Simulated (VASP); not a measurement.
A convergence study with VASP on Sn (diamond): one setting is varied, all else stays as given below, so the limit is that of these other settings.

```yaml
crystal:
  lattice:
    - [0.00000, 3.24450, 3.24450]
    - [3.24450, 0.00000, 3.24450]
    - [3.24450, 3.24450, 0.00000]
  atoms:
    - { symbol: Sn, position: [0.00000, 0.00000, 0.00000] }
    - { symbol: Sn, position: [0.25000, 0.25000, 0.25000] }
```

The numbers are results of PBE GGA, VASP's PBE PAW potentials (set 64) (plane waves; VASP), not measurements. The tightest run used: 550 eV cut-off, 16×16×16 Γ-centred mesh, Gaussian smearing of 0.050 eV, potentials Sn_d.

```tsv
setting	E (eV/atom)	pressure (GPa)	irreducible k-points
1×1×1 mesh	4.0027	62.08	1
2×2×2 mesh	-2.7210	12.40	3
3×3×3 mesh	-3.5248	4.85	4
4×4×4 mesh	-3.7229	3.92	8
5×5×5 mesh	-3.7812	3.44	10
6×6×6 mesh	-3.8037	3.29	16
7×7×7 mesh	-3.8126	3.23	20
8×8×8 mesh	-3.8169	3.20	29
```

Task: These are the cheaper rows. Estimate the results at 16×16×16 mesh, and how far the last row shown lies from them.

Result: 
```
quantity        tightest run  last row shown is off by
--------------  ------------  ------------------------
E (eV/atom)          -3.8214                    0.0046
pressure (GPa)          3.19                      0.01
```

The compound is Sn in the diamond structure, grey tin, stable below 13 °C. The cell was not relaxed at this level.
